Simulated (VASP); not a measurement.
# SnH₂ICl: screened Coulomb integrals of an active space by constrained RPA

SnH₂ICl, molecule in box, 5 atoms in the cell. PBE, constrained RPA for the effective Coulomb interaction; PAW potentials Cl_GW, Sn_d_GW, I_GW, H_GW (PBE set).

Room added around the molecule (Å): 8; Target states: HOMO-1 to LUMO+1; Empty bands asked for: 407; Cutoff of the response function (eV): 80.

## Input

INCAR.step1:
```
ALGO     = Normal         # electronic algorithm
EDIFF    = 1E-7           # SCF threshold, eV
ENCUT    = 420            # plane-wave cutoff, eV
GGA      = PE             # functional
ISMEAR   = -1             # smearing method
LASPH    = T              # aspherical terms in the spheres
LCHARG   = F              # write CHGCAR
LWAVE    = T              # write WAVECAR
NELM     = 150            # most SCF steps
PREC     = Accurate       # precision mode
SIGMA    = 0.02           # smearing width, eV
```

INCAR.step2, as INCAR.step1 but for:
```
- NELM = 150
+ LOPTICS = T
+ NBANDS = 422
+ NELM = 40
+ NELMIN = 12
```

INCAR.step3:
```
ENCUT = 420 ; PREC = Accurate
ISMEAR = -1 ; SIGMA = 0.02
LASPH = True ; GGA = PE
ALGO = CRPA ; NBANDS = 424
ENCUTGW = 80 ; PRECFOCK = Fast
LOCALIZED_BASIS = BLOCH ; LWAVE = False
LCHARG = False ; NCRPA_BANDS = 14 15 16 17
NTARGET_STATES = 14 15 16 17
```

KPOINTS:
```
k-points
0
Gamma
  1 1 1
```

POSCAR:
```
SnH2ICl
1.0
   11.4800000000      0.0000000000      0.0000000000
    0.0000000000     10.6400000000      0.0000000000
    0.0000000000      0.0000000000     11.0800000000
Cl Sn I H
1 1 1 2
Direct
    0.3483754400      0.5692340200      0.5320713000
    0.5243510500      0.4979182400      0.4545081200
    0.6516245600      0.4142810100      0.6389305000
    0.4929486100      0.3760855300      0.3610695000
    0.5917291000      0.6239144700      0.3915297800
```

Commands (each step's output is kept before the next begins):
```
cat potpaw_PBE.64/Cl_GW/POTCAR potpaw_PBE.64/Sn_d_GW/POTCAR potpaw_PBE.64/I_GW/POTCAR potpaw_PBE.64/H_GW/POTCAR > POTCAR
cp INCAR.step1 INCAR
mpirun -np 4 vasp_std > vasp.out
cp INCAR.step2 INCAR
mpirun -np 4 vasp_std > vasp.out
cp INCAR.step3 INCAR
mpirun -np 4 vasp_std > vasp.out
```

## Result

- Screened Coulomb integral, mean over all pairs of target states (eV): 5.49
- Bare Coulomb integral, mean over all pairs (eV): 6.79
- Screened exchange between different states, mean (eV): 0.19
- Bare exchange between different states, mean (eV): 0.31

Target levels:

| Band | Energy (eV) | Occupation |
|---|---|---|
| 14 | -6.22 | 1.00 |
| 15 | -6.15 | 1.00 |
| 16 | -2.07 | 0.00 |
| 17 | -1.06 | 0.00 |

Screened density-density integrals (eV):

| Band | 14 | 15 | 16 | 17 |
|---|---|---|---|---|
| 14 | 7.21 | 6.43 | 5.21 | 4.72 |
| 15 | 6.43 | 7.19 | 5.22 | 4.65 |
| 16 | 5.21 | 5.22 | 5.50 | 5.01 |
| 17 | 4.72 | 4.65 | 5.01 | 5.37 |

Screened exchange integrals (eV):

| Band | 14 | 15 | 16 | 17 |
|---|---|---|---|---|
| 14 | 7.21 | 0.38 | 0.17 | 0.15 |
| 15 | 0.38 | 7.19 | 0.17 | 0.05 |
| 16 | 0.17 | 0.17 | 5.50 | 0.25 |
| 17 | 0.15 | 0.05 | 0.25 | 5.37 |

Bare density-density integrals (eV):

| Band | 14 | 15 | 16 | 17 |
|---|---|---|---|---|
| 14 | 9.95 | 8.84 | 6.24 | 5.27 |
| 15 | 8.84 | 9.92 | 6.25 | 5.16 |
| 16 | 6.24 | 6.25 | 6.73 | 5.99 |
| 17 | 5.27 | 5.16 | 5.99 | 6.56 |

VASP 6.6.1 took 142 s on 4 cores (Intel Xeon 6975P-C (Granite Rapids)), a shared host.
